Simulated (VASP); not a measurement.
All values below come from revPBE GGA, VASP's PBE PAW potentials (set 64) (plane waves; VASP 6.6.1).

A VASP calculation is set up with these files.

File POSCAR:
```
Ga
1
    2.2774573525    -3.9310856120     0.0000000000
    2.2774573525     3.9310856120    -0.0000000000
    0.0000000000    -0.0000000000     4.6719812135
Ga
4
Direct
  0.1555907509   0.8444092491   0.9190422148
  0.3444092491   0.6555907509   0.4190422148
  0.6555907509   0.3444092491   0.5809577852
  0.8444092491   0.1555907509   0.0809577852
```

### INCAR
```
# general
SYSTEM  = Ga
PREC    = Accurate
ENCUT   = 520   # plane-wave cut-off (eV)
LREAL   = .FALSE.   # projection in real space or not
LASPH   = .TRUE.   # aspherical one-centre terms
ICHARG  = 11   # fixed density

# electronic loop
EDIFF   = 1E-7
NELM    = 100   # most electronic steps
ALGO    = Normal
LMAXMIX = 4   # l cut-off of mixed one-centre charges

# smearing
ISMEAR  = 0   # Gaussian
SIGMA   = 0.05

# functional
GGA     = RE   # revPBE

# output
LWAVE   = .FALSE.
LCHARG  = .FALSE.
LORBIT  = 11   # lm-projected
```

### KPOINTS
```
k-points along high-symmetry lines
8
Line-mode
Reciprocal
  0.000000   0.000000   0.000000 ! GAMMA
 -0.500000   0.500000   0.000000 ! Y

 -0.500000   0.500000   0.000000 ! Y
 -0.337048   0.662952   0.000000 ! C_0

  0.337048   0.337048   0.000000 ! SIGMA_0
  0.000000   0.000000   0.000000 ! GAMMA

  0.000000   0.000000   0.000000 ! GAMMA
  0.000000   0.000000   0.500000 ! Z

  0.000000   0.000000   0.500000 ! Z
  0.337048   0.337048   0.500000 ! A_0

 -0.337048   0.662952   0.500000 ! E_0
 -0.500000   0.500000   0.500000 ! T

 -0.500000   0.500000   0.500000 ! T
 -0.500000   0.500000   0.000000 ! Y

  0.000000   0.000000   0.000000 ! GAMMA
 -0.000000   0.500000   0.000000 ! S

 -0.000000   0.500000   0.000000 ! S
 -0.000000   0.500000   0.500000 ! R

 -0.000000   0.500000   0.500000 ! R
  0.000000   0.000000   0.500000 ! Z

  0.000000   0.000000   0.500000 ! Z
 -0.500000   0.500000   0.500000 ! T
```

POTCAR, in this order: Ga_d (PBE.64 set). Program: vasp_std. Read from the step before: CHGCAR.

Output of the run:

### OSZICAR
```
       N       E                     dE             d eps       ncg     rms          rms(c)
DAV:   1     0.358294575923E+03    0.35829E+03   -0.26465E+04  5501   0.313E+03
DAV:   2     0.324885152158E+02   -0.32581E+03   -0.32066E+03  5638   0.570E+02
DAV:   3    -0.737157781629E+01   -0.39860E+02   -0.39247E+02  6107   0.152E+02
DAV:   4    -0.860742836152E+01   -0.12359E+01   -0.12213E+01  6253   0.301E+01
DAV:   5    -0.863341247570E+01   -0.25984E-01   -0.25892E-01  6480   0.441E+00
DAV:   6    -0.863479126907E+01   -0.13788E-02   -0.13788E-02  8116   0.942E-01
DAV:   7    -0.863480549790E+01   -0.14229E-04   -0.14229E-04  6700   0.913E-02
DAV:   8    -0.863480591051E+01   -0.41260E-06   -0.41266E-06  8050   0.162E-02
DAV:   9    -0.863480591531E+01   -0.48058E-08   -0.46344E-08  4214   0.175E-03
   1 F= -.86348059E+01 E0= -.86340508E+01  d E =-.151022E-02
```

OUTCAR:
```
 val. band max:        4.3999125451   @ k =   0.0000   0.0000   0.4286

 cond. band min:       4.4687927338   @ k =   0.1926   0.1926   0.0000



 k-point     1 :       0.0000    0.0000    0.0000
  band No.  band energies     occupation
      1     -10.5100      2.00000
      2     -10.4972      2.00000
      3     -10.4635      2.00000
      4     -10.4535      2.00000
      5     -10.4522      2.00000
      6     -10.4215      2.00000
      7     -10.3718      2.00000
      8     -10.3303      2.00000
      9     -10.2967      2.00000
     10     -10.2887      2.00000
     11     -10.2825      2.00000
     12     -10.2810      2.00000
     13     -10.2624      2.00000
     14     -10.2401      2.00000
     15     -10.2163      2.00000
     16     -10.1699      2.00000
     17     -10.1290      2.00000
     18     -10.1269      2.00000
     19     -10.0984      2.00000
     20     -10.0349      2.00000
     21      -5.9995      2.00000
     22       0.2785      2.00000
     23       0.8663      2.00000
     24       2.9323      2.00000
     25       3.0898      2.00000
     26       3.8573      2.00000
     27       5.3304      0.00000
     28       5.5974      0.00000
     29       5.7924      0.00000
     30       9.4009      0.00000
     31       9.6424      0.00000

 k-point     2 :      -0.0714    0.0714    0.0000
  band No.  band energies     occupation
      1     -10.5123      2.00000
      2     -10.4953      2.00000
      3     -10.4612      2.00000
      4     -10.4589      2.00000
      5     -10.4512      2.00000
      6     -10.4232      2.00000
      7     -10.3758      2.00000
      8     -10.3332      2.00000
      9     -10.3110      2.00000
     10     -10.3050      2.00000
     11     -10.2640      2.00000
     12     -10.2596      2.00000
     13     -10.2586      2.00000
     14     -10.2420      2.00000
     15     -10.2099      2.00000
     16     -10.1731      2.00000
     17     -10.1293      2.00000
     18     -10.1280      2.00000
...
```

The density is held fixed in this step, so its total energy and stress have no physical meaning. Alpha gallium is a metal: the "val. band max" and "cond. band min" in the output are only levels next to the Fermi level at the sampled k-points, and their distance is not a band gap.

The compound is Ga in the alpha structure. It was relaxed first, which changed the volume by +7 %.
